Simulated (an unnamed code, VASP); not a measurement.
Two plane-wave programs on SbAs

File INCAR:

```
SYSTEM = SbAs
  ALGO = Normal
  DIPOL = 0.5 0.5 0.256
  EDIFF = 1E-6
  ENCUT = 520
  GGA = PE
  IDIPOL = 3
  ISIF = 2
  ISMEAR = 0
  IVDW = 12
  LASPH = .TRUE.
  LCHARG = .FALSE.
  LDIPOL = .TRUE.
  LREAL = .FALSE.
  LWAVE = .FALSE.
  NBANDS = 12
  NELM = 80
  PREC = Accurate
  SIGMA = 0.05
```

File KPOINTS:

```
k-points
0
G
  9 9 1
  0 0 0
```

Contents of POSCAR:

```
SbAs
1.0
    3.8235740955      0.0000000000      0.0000000000
   -1.9117870477      3.3113122999      0.0000000000
    0.0000000000      0.0000000000     20.5389605905
As Sb
1 1
Direct
    0.3333333333      0.6666666667      0.2930761890
    0.6666666667      0.3333333333      0.2190957999
```

Input for the unnamed code:

```yaml
crystal:
  lattice:
    - [3.8235740955, 0.0, 0.0]
    - [-1.9117870477, 3.3113122999, 0.0]
    - [0.0, 0.0, 20.5389605905]
  atoms:
    - { symbol: As, position: [0.3333333333, 0.6666666667, 0.293076189] }
    - { symbol: Sb, position: [0.6666666667, 0.3333333333, 0.2190957999] }
basis:
  ecutwfc: 420
kpoints:
  mp_grid: { grid: [9, 9, 1] }
hamiltonian:
  xc: pbe
  dispersion: d3bj
scf:
  occupations: { method: gaussian, width: 0.05 }
output:
  forces: true
  eigenvalues: true
efield:
  axis: 3
  dipole_correction: true
  ramp_width: 0.04
```

Alike in both runs: task single point; functional PBE; dispersion D3(BJ); k mesh 9 × 9 × 1; occupations gaussian, width 0.05 eV; no spin polarisation.

```csv
,VASP,unnamed code
version,VASP 6.6.1,unnamed code
potentials or method,"VASP PAW PBE potentials, release 64 (As, Sb)","scalar-relativistic, plane waves, PAW"
plane-wave cutoff (eV),520,420
valence electrons in the cell,10,30
```

The unnamed code gave:

* gap on the k mesh at the Fermi level (eV): 1.40
* least direct gap on the mesh (eV): 1.82
* rms of the force components (eV/Å): 0.000

Task: What did VASP give for the same quantities?

Result: gap on the k mesh at the Fermi level (eV): 1.41; least direct gap on the mesh (eV): 1.80; rms of the force components (eV/Å): 0.049.

Atom by atom the forces differ by 0.049 eV/Å (rms over components). The two sets of potentials don't hold the same shells in valence.

Caveats: spin-orbit coupling is left out, which moves the levels of the heavy elements.

How long it took:

|  | unnamed code | VASP |
| --- | --- | --- |
| wall time | 7.1 s | not given |
| run on | 1 thread | 1 core |
| processor | Arm Neoverse V1 | Intel Xeon Platinum 8488C (Sapphire Rapids) |
| launch command | `dft run input.yaml --threads 1 --pin off --max-ram 3072MiB --backend cpu --events-out ev --progress --plain --runs-dir out` | `mpirun -np 1 vasp_std > vasp.out` |

Each time is that of a single run on a shared host, so it is rough. A run may also have computed things that aren't shown. The unnamed code was a development build. These times show the scale of the cost.
